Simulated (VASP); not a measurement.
These are rev-vdW-DF2, VASP's PBE PAW potentials (set 64) (plane waves; VASP) values and carry that method's errors.

Input for VASP

### KPOINTS
```
K-points
0
gamma
7 7 7
0 0 0
```

INCAR:
```
SYSTEM = SrTe
PREC = Accurate
ENCUT = 520
EDIFF = 1E-7
NELM = 100
ALGO = Normal
LREAL = .FALSE.
LASPH = .TRUE.
ISMEAR = 0
SIGMA = 0.05
GGA = MK
PARAM1 = 0.1234568
PARAM2 = 0.7114
ZAB_VDW = -1.8867
LUSE_VDW = .TRUE.
AGGAC = 0.0
LMAXMIX = 4
LWAVE = .FALSE.
LCHARG = .FALSE.
ISIF = 2
```

File POSCAR:
```
SrTe
1
    0.0000000000     3.2620217420     3.2620217420
    3.2620217420     0.0000000000     3.2620217420
    3.2620217420     3.2620217420     0.0000000000
Sr Te
1 1
Direct
  0.0000000000   0.0000000000   0.0000000000
  0.5000000000   0.5000000000   0.5000000000
```

POTCAR, in this order: Sr_sv Te (PBE.64 set). Program: vasp_std.

What VASP printed:

OSZICAR:
```
       N       E                     dE             d eps       ncg     rms          rms(c)
DAV:   1     0.753264544896E+02    0.75326E+02   -0.70772E+03   480   0.117E+03
DAV:   2    -0.963658047049E-01   -0.75423E+02   -0.71260E+02   556   0.211E+02
DAV:   3    -0.451134959111E+01   -0.44150E+01   -0.43772E+01   652   0.460E+01
DAV:   4    -0.476848043375E+01   -0.25713E+00   -0.25684E+00   740   0.101E+01
DAV:   5    -0.477251605672E+01   -0.40356E-02   -0.40354E-02   636   0.121E+00    0.178E+01
DAV:   6    -0.466350103050E+01    0.10902E+00   -0.19537E-01   592   0.250E+00    0.107E+01
DAV:   7    -0.465984532731E+01    0.36557E-02   -0.21236E-01   656   0.297E+00    0.838E-01
DAV:   8    -0.465769466551E+01    0.21507E-02   -0.27436E-02   584   0.852E-01    0.272E-01
DAV:   9    -0.465791693593E+01   -0.22227E-03   -0.96271E-04   604   0.246E-01    0.699E-02
DAV:  10    -0.465801260642E+01   -0.95670E-04   -0.95373E-05   584   0.682E-02    0.202E-02
DAV:  11    -0.465803079216E+01   -0.18186E-04   -0.22848E-05   600   0.365E-02    0.210E-02
DAV:  12    -0.465803086009E+01   -0.67938E-07   -0.88953E-07   696   0.511E-03
   1 F= -.46580309E+01 E0= -.46580309E+01  d E =-.414907E-12
```

OUTCAR:
```
------------------------ aborting loop because EDIFF is reached ----------------------------------------
  FORCE on cell =-STRESS in cart. coord.  units (eV):
  Direction    XX          YY          ZZ          XY          YZ          ZX
  --------------------------------------------------------------------------------------
  Total        1.0628695      1.0628695      1.0628695      0.0000000      0.0000000     -0.0000000
  in kB       24.5301368     24.5301368     24.5301368      0.0000000      0.0000000     -0.0000000
  external PRESSURE =      24.5301368 kB  Pullay stress =       0.0000000 kB
  volume of cell :       69.42
      direct lattice vectors                 reciprocal lattice vectors
     0.000000000  3.262021742  3.262021742    -0.153279175  0.153279175  0.153279175
     3.262021742  0.000000000  3.262021742     0.153279175 -0.153279175  0.153279175
     3.262021742  3.262021742  0.000000000     0.153279175  0.153279175 -0.153279175
 POSITION                                       TOTAL-FORCE (eV/Angst)
 -----------------------------------------------------------------------------------
      0.00000      0.00000      0.00000        -0.000000      0.000000     -0.000000
      3.26202      3.26202      3.26202         0.000000     -0.000000      0.000000
 -----------------------------------------------------------------------------------
    total drift:                                0.000000      0.000000      0.000000
  FREE ENERGIE OF THE ION-ELECTRON SYSTEM (eV)
  ---------------------------------------------------
  free  energy   TOTEN  =        -4.6580308601 eV

  energy  without entropy=       -4.6580308601  energy(sigma->0) =       -4.65803086
```
(Selected blocks of OUTCAR.)

The compound is SrTe in the rock salt structure. This cell is one point of a volume scan, at 0.94 of the reference volume.
